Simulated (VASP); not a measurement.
Method: PBEsol GGA, VASP's PBE PAW potentials (set 64) (plane waves; VASP).

A VASP calculation is set up with these files.

### KPOINTS
```
Automatic
0
G
 7 7 4
```

INCAR:
```
# general
SYSTEM   =  Tm2SO2
PREC     =  Accurate
ENCUT    =  400
LREAL    =  .FALSE.
LASPH    =  .TRUE.

# electronic loop
EDIFF    =  1E-6
NELM     =  100
ALGO     =  Normal
LMAXMIX  =  6

# smearing
ISMEAR   =  -1
SIGMA    =  0.1

# functional
GGA      =  PS

# spin
ISPIN    =  2
MAGMOM   =  2*2.0 3*0.0

# ions
ISIF     =  2

# output
LWAVE    =  .FALSE.
LCHARG   =  .FALSE.
LORBIT   =  11
```

File POSCAR:
```
Tm2SO2
1.0
  3.6703860000   0.0000000000   0.0000000000
 -1.8351930000   3.1786470000   0.0000000000
  0.0000000000   0.0000000000   6.3964540000
Tm S O
2 1 2
direct
  0.3333330000   0.6666670000   0.2818000000
  0.6666670000   0.3333330000   0.7182000000
  0.0000000000   0.0000000000   0.0000000000
  0.3333330000   0.6666670000   0.6290000000
  0.6666670000   0.3333330000   0.3710000000
```

POTCAR, in this order: Tm S O (PBE.64 set). Program: vasp_std.

The run wrote:

### OUTCAR
```
 ion  position               nearest neighbor table
   1  0.333  0.667  0.282-   5 2.19   5 2.19   5 2.19   4 2.22   3 2.78   3 2.78   3 2.78   2 3.50
                             2 3.50   2 3.50
   2  0.667  0.333  0.718-   4 2.19   4 2.19   4 2.19   5 2.22   3 2.78   3 2.78   3 2.78   1 3.50
                             1 3.50   1 3.50
   3  0.000  0.000  0.000-   1 2.78   2 2.78   1 2.78   2 2.78   2 2.78   1 2.78
   4  0.333  0.667  0.629-   2 2.19   2 2.19   2 2.19   1 2.22
   5  0.667  0.333  0.371-   1 2.19   1 2.19   1 2.19   2 2.22
  LATTYP: Found a hexagonal cell.
 ALAT       =     3.6703860000
 C/A-ratio  =     1.7427197031
 Subroutine PRICEL returns:
 Original cell was already a primitive cell.
 Subroutine GETGRP returns: Found 12 space group operations
The static configuration has the point symmetry D_3d.
The dynamic configuration has the point symmetry D_3d.
The overall configuration has the point symmetry D_3d.
 Subroutine INISYM returns: Found 12 space group operations
 Subroutine IBZKPT returns following result:
 Found     28 irreducible k-points:

 Following reciprocal coordinates:
            Coordinates               Weight
  0.000000  0.000000  0.000000      1.000000
  0.142857  0.000000  0.000000      6.000000
  0.285714 -0.000000  0.000000      6.000000
  0.428571 -0.000000  0.000000      6.000000
  0.142857  0.142857  0.000000      6.000000
  0.285714  0.142857  0.000000     12.000000
  0.428571  0.142857  0.000000      6.000000
  0.285714  0.285714  0.000000      6.000000
  0.000000  0.000000  0.250000      2.000000
  0.142857  0.000000  0.250000      6.000000
  0.000000  0.142857  0.250000      6.000000
  0.285714 -0.000000  0.250000      6.000000
  0.000000  0.285714  0.250000      6.000000
  0.428571 -0.000000  0.250000      6.000000
  0.000000  0.428571  0.250000      6.000000
  0.142857  0.142857  0.250000     12.000000
  0.285714  0.142857  0.250000     12.000000
 -0.142857  0.428571  0.250000     12.000000
  0.428571  0.142857  0.250000     12.000000
  0.285714  0.285714  0.250000     12.000000
  0.000000  0.000000  0.500000      1.000000
  0.142857  0.000000  0.500000      6.000000
  0.285714 -0.000000  0.500000      6.000000
  0.428571 -0.000000  0.500000      6.000000
  0.142857  0.142857  0.500000      6.000000
  0.285714  0.142857  0.500000     12.000000
  0.428571  0.142857  0.500000      6.000000
  0.285714  0.285714  0.500000      6.000000
   k-points           NKPTS =     28   k-points in BZ     NKDIM =     28   number of bands    NBANDS=     40
   number of dos      NEDOS =    301   number of ions     NIONS =      5
   total plane-waves  NPLWV =  24192
   dimension x,y,z NGX =    24 NGY =   24 NGZ =   42
   dimension x,y,z NGXF=    48 NGYF=   48 NGZF=   84
   ions per type =               2   1   2
   PREC   = accura    normal or accurate (medium, high low for compatibility)
   ISTART =      0    job   : 0-new  1-cont  2-samecut
   ICHARG =      2    charge: 1-file 2-atom 10-const
   ISPIN  =      2    spin polarized calculation?
   LNONCOLLINEAR =      F non collinear calculations
   LSORBIT =      F    spin-orbit coupling
   INIWAV =      1    electr: 0-lowe 1-rand  2-diag
   ENCUT  =  400.0 eV  29.40 Ry    5.42 a.u.   5.99  5.99 10.43*2*pi/ulx,y,z
   NELM   =    100;   NELMIN=  2; NELMDL= -5     # of ELM steps
   EDIFF  = 0.1E-05   stopping-criterion for ELM
   LREAL  =      F    real-space projection
   NLSPLINE    = F    spline interpolate recip. space projectors
   LMAXMIX     =    6 max onsite mixed and CHGCAR
   VOSKOWN=      0    Vosko Wilk Nusair interpolation
   EDIFFG = 0.1E-04   stopping-criterion for IOM
   NSW    =      0    number of steps for IOM
   NBLOCK =      1;   KBLOCK =      1    inner block; outer block
   IBRION =     -1    ionic relax: 0-MD 1-quasi-New 2-CG
...
```

File OSZICAR:
```
...
DAV:  12    -0.389979465526E+02   -0.10531E+00   -0.99677E-01  8408   0.187E+01    0.435E+01
DAV:  13    -0.389277256830E+02    0.70221E-01   -0.20741E-01  8744   0.706E+00    0.439E+01
DAV:  14    -0.388240426125E+02    0.10368E+00   -0.52699E-02  8880   0.705E+00    0.440E+01
DAV:  15    -0.386946846066E+02    0.12936E+00   -0.37674E-02  8368   0.945E+00    0.435E+01
DAV:  16    -0.385858947320E+02    0.10879E+00   -0.43881E-02  8552   0.783E+00    0.429E+01
DAV:  17    -0.383756112709E+02    0.21028E+00   -0.94142E-02  6928   0.163E+01    0.413E+01
DAV:  18    -0.381701287019E+02    0.20548E+00   -0.20768E-01  6696   0.222E+01    0.364E+01
DAV:  19    -0.381502040907E+02    0.19925E-01   -0.13236E-01  8384   0.547E+00    0.336E+01
DAV:  20    -0.381566580265E+02   -0.64539E-02   -0.44662E-02  8032   0.140E+00    0.366E+01
DAV:  21    -0.381578788940E+02   -0.12209E-02   -0.23094E-03  8608   0.366E-01    0.367E+01
DAV:  22    -0.381607677636E+02   -0.28889E-02   -0.90961E-04  7192   0.152E+00    0.368E+01
DAV:  23    -0.381230518969E+02    0.37716E-01   -0.18574E-02  6600   0.616E+00    0.346E+01
DAV:  24    -0.381135942666E+02    0.94576E-02   -0.44882E-03  7560   0.269E+00    0.337E+01
DAV:  25    -0.381237582822E+02   -0.10164E-01   -0.69814E-03  7976   0.310E+00    0.331E+01
DAV:  26    -0.380620789389E+02    0.61679E-01   -0.47494E-02  6400   0.147E+01    0.271E+01
DAV:  27    -0.380471112873E+02    0.14968E-01   -0.32868E-02  8568   0.866E+00    0.227E+01
DAV:  28    -0.380494897837E+02   -0.23785E-02   -0.20359E-02  7144   0.708E-01    0.233E+01
DAV:  29    -0.380496638542E+02   -0.17407E-03   -0.12579E-03  8480   0.753E-01    0.238E+01
DAV:  30    -0.380489813092E+02    0.68254E-03   -0.12331E-03  7608   0.183E+00    0.232E+01
DAV:  31    -0.380538337332E+02   -0.48524E-02   -0.15005E-03  8264   0.158E+00    0.232E+01
DAV:  32    -0.380685178817E+02   -0.14684E-01   -0.25850E-02  7320   0.184E+00    0.212E+01
DAV:  33    -0.380766104174E+02   -0.80925E-02   -0.74883E-03  8136   0.141E+00    0.212E+01
DAV:  34    -0.380762118605E+02    0.39856E-03   -0.17855E-03  8656   0.369E-01    0.206E+01
DAV:  35    -0.380864436652E+02   -0.10232E-01   -0.15063E-03  8216   0.187E+00    0.210E+01
DAV:  36    -0.380891860667E+02   -0.27424E-02   -0.19783E-03  7944   0.831E-01    0.208E+01
DAV:  37    -0.380882884312E+02    0.89764E-03   -0.66481E-04  7984   0.137E+00    0.213E+01
DAV:  38    -0.380925738341E+02   -0.42854E-02   -0.12407E-03  7840   0.261E+00    0.220E+01
DAV:  39    -0.380765328792E+02    0.16041E-01   -0.43795E-03  8376   0.194E+00    0.217E+01
DAV:  40    -0.380794804949E+02   -0.29476E-02   -0.98048E-04  8064   0.630E-01    0.221E+01
DAV:  41    -0.380783535077E+02    0.11270E-02   -0.15485E-04  8768   0.319E-01    0.219E+01
DAV:  42    -0.380888612592E+02   -0.10508E-01   -0.33415E-03  7776   0.129E+00    0.228E+01
DAV:  43    -0.380729765201E+02    0.15885E-01   -0.85573E-03  7608   0.295E+00    0.211E+01
DAV:  44    -0.380668169974E+02    0.61595E-02   -0.25405E-03  8312   0.175E+00    0.200E+01
DAV:  45    -0.380637946195E+02    0.30224E-02   -0.36196E-03  8344   0.129E+00    0.196E+01
DAV:  46    -0.380634929957E+02    0.30162E-03   -0.83316E-04  8336   0.185E-01    0.196E+01
DAV:  47    -0.380594343805E+02    0.40586E-02   -0.15156E-03  7584   0.515E-01    0.198E+01
DAV:  48    -0.380585474000E+02    0.88698E-03   -0.32061E-04  8336   0.177E-01    0.197E+01
DAV:  49    -0.380587331408E+02   -0.18574E-03   -0.75931E-05  8184   0.155E-01    0.197E+01
DAV:  50    -0.380559140295E+02    0.28191E-02   -0.22101E-04  7568   0.942E-01    0.194E+01
DAV:  51    -0.380971537617E+02   -0.41240E-01   -0.27425E-02  7512   0.115E+01    0.208E+01
DAV:  52    -0.380987191999E+02   -0.15654E-02   -0.19017E-02  7360   0.126E+00    0.210E+01
DAV:  53    -0.381029057679E+02   -0.41866E-02   -0.25171E-03  8624   0.999E-01    0.208E+01
DAV:  54    -0.381045450588E+02   -0.16393E-02   -0.56252E-04  8768   0.252E-01    0.207E+01
DAV:  55    -0.380990350424E+02    0.55100E-02   -0.51992E-04  7576   0.953E-01    0.211E+01
DAV:  56    -0.381043206259E+02   -0.52856E-02   -0.77978E-03  7840   0.521E+00    0.211E+01
DAV:  57    -0.380847716214E+02    0.19549E-01   -0.69285E-03  8240   0.413E+00    0.201E+01
DAV:  58    -0.380621999449E+02    0.22572E-01   -0.18991E-02  7968   0.453E+00    0.183E+01
DAV:  59    -0.380631691141E+02   -0.96917E-03   -0.11748E-02  6920   0.521E-01    0.189E+01
DAV:  60    -0.380637035547E+02   -0.53444E-03   -0.10859E-03  8680   0.854E-01    0.194E+01
DAV:  61    -0.380653682657E+02   -0.16647E-02   -0.17325E-01  8240   0.104E+01    0.129E+01
DAV:  62    -0.380753516094E+02   -0.99833E-02   -0.84533E-02  7680   0.186E+00    0.159E+01
DAV:  63    -0.380765986974E+02   -0.12471E-02   -0.51238E-03  8760   0.630E-01    0.157E+01
DAV:  64    -0.380756892663E+02    0.90943E-03   -0.63816E-04  8648   0.520E-01    0.158E+01
DAV:  65    -0.380712439629E+02    0.44453E-02   -0.26726E-03  8032   0.228E+00    0.170E+01
DAV:  66    -0.380613786940E+02    0.98653E-02   -0.89360E-03  8176   0.310E+00    0.212E+01
DAV:  67    -0.380572797984E+02    0.40989E-02   -0.48375E-03  7968   0.160E+00    0.213E+01
DAV:  68    -0.380505002062E+02    0.67796E-02   -0.11992E-02  8360   0.235E+00    0.216E+01
DAV:  69    -0.380475418689E+02    0.29583E-02   -0.79567E-03  8184   0.136E+00    0.216E+01
DAV:  70    -0.380476684274E+02   -0.12656E-03   -0.16248E-03  8496   0.237E-01    0.217E+01
DAV:  71    -0.380615771186E+02   -0.13909E-01   -0.30406E-02  8008   0.401E+00    0.241E+01
DAV:  72    -0.380591931727E+02    0.23839E-02   -0.75211E-03  7992   0.270E+00    0.246E+01
DAV:  73    -0.380556073988E+02    0.35858E-02   -0.36045E-03  8408   0.218E+00    0.232E+01
DAV:  74    -0.380524453131E+02    0.31621E-02   -0.62362E-03  8168   0.310E+00    0.199E+01
DAV:  75    -0.380503536900E+02    0.20916E-02   -0.58941E-03  8424   0.312E+00    0.162E+01
DAV:  76    -0.380532718211E+02   -0.29181E-02   -0.47528E-03  7688   0.281E+00    0.158E+01
DAV:  77    -0.380525714749E+02    0.70035E-03   -0.19690E-03  8368   0.245E+00    0.114E+01
DAV:  78    -0.380508325758E+02    0.17389E-02   -0.17815E-03  7696   0.165E+00    0.107E+01
DAV:  79    -0.380495553007E+02    0.12773E-02   -0.12054E-03  8312   0.868E-01    0.896E+00
DAV:  80    -0.380490596603E+02    0.49564E-03   -0.42232E-04  8288   0.780E-01    0.770E+00
DAV:  81    -0.380475743812E+02    0.14853E-02   -0.94937E-04  8320   0.944E-01    0.614E+00
DAV:  82    -0.380465447359E+02    0.10296E-02   -0.83007E-04  7840   0.828E-01    0.503E+00
DAV:  83    -0.380458703218E+02    0.67441E-03   -0.37822E-04  8528   0.369E-01    0.463E+00
DAV:  84    -0.380452734875E+02    0.59683E-03   -0.27689E-04  8696   0.365E-01    0.444E+00
DAV:  85    -0.380446563297E+02    0.61716E-03   -0.28664E-04  7576   0.201E-01    0.393E+00
DAV:  86    -0.380440509173E+02    0.60541E-03   -0.26375E-04  8512   0.301E-01    0.300E+00
DAV:  87    -0.380433701395E+02    0.68078E-03   -0.32507E-04  8176   0.313E-01    0.270E+00
DAV:  88    -0.380427676024E+02    0.60254E-03   -0.53541E-04  8128   0.346E-01    0.220E+00
DAV:  89    -0.380421462825E+02    0.62132E-03   -0.74370E-04  8256   0.454E-01    0.162E+00
DAV:  90    -0.380420400216E+02    0.10626E-03   -0.44381E-04  8632   0.229E-01    0.128E+00
DAV:  91    -0.380419162632E+02    0.12376E-03   -0.17177E-04  8472   0.315E-01    0.737E-01
DAV:  92    -0.380419199624E+02   -0.36992E-05   -0.15308E-04  8272   0.277E-01    0.927E-01
DAV:  93    -0.380419549508E+02   -0.34988E-04   -0.99601E-05  8232   0.232E-01    0.130E+00
DAV:  94    -0.380420067112E+02   -0.51760E-04   -0.85259E-05  7600   0.274E-01    0.118E+00
DAV:  95    -0.380420085502E+02   -0.18390E-05   -0.18705E-05  6656   0.222E-02    0.118E+00
DAV:  96    -0.380420044633E+02    0.40869E-05   -0.34050E-05  7944   0.185E-01    0.149E+00
DAV:  97    -0.380420003634E+02    0.40999E-05   -0.16934E-05  6600   0.386E-02    0.145E+00
DAV:  98    -0.380420052143E+02   -0.48509E-05   -0.15144E-06  3816   0.181E-02    0.146E+00
DAV:  99    -0.380420558884E+02   -0.50674E-04   -0.92398E-06  4456   0.671E-02    0.153E+00
DAV: 100    -0.380420388200E+02    0.17068E-04   -0.21532E-05  6960   0.120E-01
   1 F= -.38042039E+02 E0= -.37819318E+02  d E =-.445442E+00  mag=     3.9704
```

**OUTCAR**
```
------------------------ aborting loop EDIFF was not reached (unconverged)  ----------------------------
  FORCE on cell =-STRESS in cart. coord.  units (eV):
  Direction    XX          YY          ZZ          XY          YZ          ZX
  --------------------------------------------------------------------------------------
  Total        1.0476935      1.0476932      0.9054693      0.0000000      0.0000000     -0.0000000
  in kB       22.4932142     22.4932069     19.4397648      0.0000000      0.0000000     -0.0000000
  external PRESSURE =      21.4753953 kB  Pullay stress =       0.0000000 kB
  volume of cell :       74.63
      direct lattice vectors                 reciprocal lattice vectors
     3.670386000  0.000000000  0.000000000     0.272450908  0.157299631  0.000000000
    -1.835193000  3.178647000  0.000000000     0.000000000  0.314599262  0.000000000
     0.000000000  0.000000000  6.396454000     0.000000000  0.000000000  0.156336620
 POSITION                                       TOTAL-FORCE (eV/Angst)
 -----------------------------------------------------------------------------------
     -0.00000      2.11910      1.80252         0.000000     -0.000000     -0.183210
      1.83519      1.05955      4.59393        -0.000000      0.000000      0.183210
      0.00000      0.00000      0.00000         0.000000      0.000000      0.000000
     -0.00000      2.11910      4.02337        -0.000000     -0.000000      0.137719
      1.83519      1.05955      2.37308         0.000000      0.000000     -0.137719
 -----------------------------------------------------------------------------------
    total drift:                               -0.000000      0.000000      0.000000
  FREE ENERGIE OF THE ION-ELECTRON SYSTEM (eV)
  ---------------------------------------------------
  free  energy   TOTEN  =       -38.0420388200 eV

  energy  without entropy=      -37.5965964212  energy(sigma->0) =      -37.81931762

 total charge

# of ion       s       p       d       f       tot
--------------------------------------------------
    1        2.134   6.055   0.636  12.259  21.084
    2        2.134   6.055   0.636  12.259  21.084
    3        1.316   2.459   0.000   0.000   3.775
    4        1.585   3.497   0.000   0.000   5.082
    5        1.585   3.497   0.000   0.000   5.082
--------------------------------------------------
tot          8.754  21.563   1.271  24.519  56.107

 magnetization (x)

# of ion       s       p       d       f       tot
--------------------------------------------------
    1        0.003  -0.011   0.012   1.759   1.763
    2        0.003  -0.011   0.012   1.759   1.763
    3        0.004   0.116   0.000   0.000   0.120
    4        0.002   0.100   0.000   0.000   0.102
    5        0.002   0.100   0.000   0.000   0.102
--------------------------------------------------
tot          0.014   0.295   0.024   3.518   3.851
```
(Selected blocks of OUTCAR.)

stdout:
```
...
DAV:  81    -0.380475743812E+02    0.14853E-02   -0.94937E-04  8320   0.944E-01    0.614E+00
DAV:  82    -0.380465447359E+02    0.10296E-02   -0.83007E-04  7840   0.828E-01    0.503E+00
DAV:  83    -0.380458703218E+02    0.67441E-03   -0.37822E-04  8528   0.369E-01    0.463E+00
DAV:  84    -0.380452734875E+02    0.59683E-03   -0.27689E-04  8696   0.365E-01    0.444E+00
DAV:  85    -0.380446563297E+02    0.61716E-03   -0.28664E-04  7576   0.201E-01    0.393E+00
DAV:  86    -0.380440509173E+02    0.60541E-03   -0.26375E-04  8512   0.301E-01    0.300E+00
DAV:  87    -0.380433701395E+02    0.68078E-03   -0.32507E-04  8176   0.313E-01    0.270E+00
DAV:  88    -0.380427676024E+02    0.60254E-03   -0.53541E-04  8128   0.346E-01    0.220E+00
DAV:  89    -0.380421462825E+02    0.62132E-03   -0.74370E-04  8256   0.454E-01    0.162E+00
DAV:  90    -0.380420400216E+02    0.10626E-03   -0.44381E-04  8632   0.229E-01    0.128E+00
DAV:  91    -0.380419162632E+02    0.12376E-03   -0.17177E-04  8472   0.315E-01    0.737E-01
DAV:  92    -0.380419199624E+02   -0.36992E-05   -0.15308E-04  8272   0.277E-01    0.927E-01
DAV:  93    -0.380419549508E+02   -0.34988E-04   -0.99601E-05  8232   0.232E-01    0.130E+00
DAV:  94    -0.380420067112E+02   -0.51760E-04   -0.85259E-05  7600   0.274E-01    0.118E+00
DAV:  95    -0.380420085502E+02   -0.18390E-05   -0.18705E-05  6656   0.222E-02    0.118E+00
DAV:  96    -0.380420044633E+02    0.40869E-05   -0.34050E-05  7944   0.185E-01    0.149E+00
DAV:  97    -0.380420003634E+02    0.40999E-05   -0.16934E-05  6600   0.386E-02    0.145E+00
DAV:  98    -0.380420052143E+02   -0.48509E-05   -0.15144E-06  3816   0.181E-02    0.146E+00
DAV:  99    -0.380420558884E+02   -0.50674E-04   -0.92398E-06  4456   0.671E-02    0.153E+00
DAV: 100    -0.380420388200E+02    0.17068E-04   -0.21532E-05  6960   0.120E-01

 -----------------------------------------------------------------------------
|                                                                             |
|           W    W    AA    RRRRR   N    N  II  N    N   GGGG   !!!           |
|           W    W   A  A   R    R  NN   N  II  NN   N  G    G  !!!           |
|           W    W  A    A  R    R  N N  N  II  N N  N  G       !!!           |
|           W WW W  AAAAAA  RRRRR   N  N N  II  N  N N  G  GGG   !            |
|           WW  WW  A    A  R   R   N   NN  II  N   NN  G    G                |
|           W    W  A    A  R    R  N    N  II  N    N   GGGG   !!!           |
|                                                                             |
|     The electronic self-consistency was not achieved in the given           |
|     number of steps (NELM). The forces and other quantities evaluated       |
|     might not be reliable so examine the results carefully. If you find     |
|     spurious results, we suggest increasing NELM, if you were close to      |
|     convergence or switching to a different ALGO or adjusting the           |
|     density mixing parameters otherwise.                                    |
|                                                                             |
 -----------------------------------------------------------------------------

   1 F= -.38042039E+02 E0= -.37819318E+02  d E =-.445442E+00  mag=     3.9704
```

Convergence was not reached, so the printed energy, forces, stress and moments aren't those of a settled state. The open 4f shell of Tm was treated without a Hubbard U or spin–orbit coupling.

At this cut-off the stress carries a Pulay error, which pulls relaxed volumes low. The moments were started parallel, and other spin orders were not tried in this run.

The structure comes from a measured Tm2SO2 entry of the Crystallography Open Database, whose conditions weren't checked. The cell was scaled from the measured one, so it isn't the equilibrium cell, and it was not relaxed at this level.
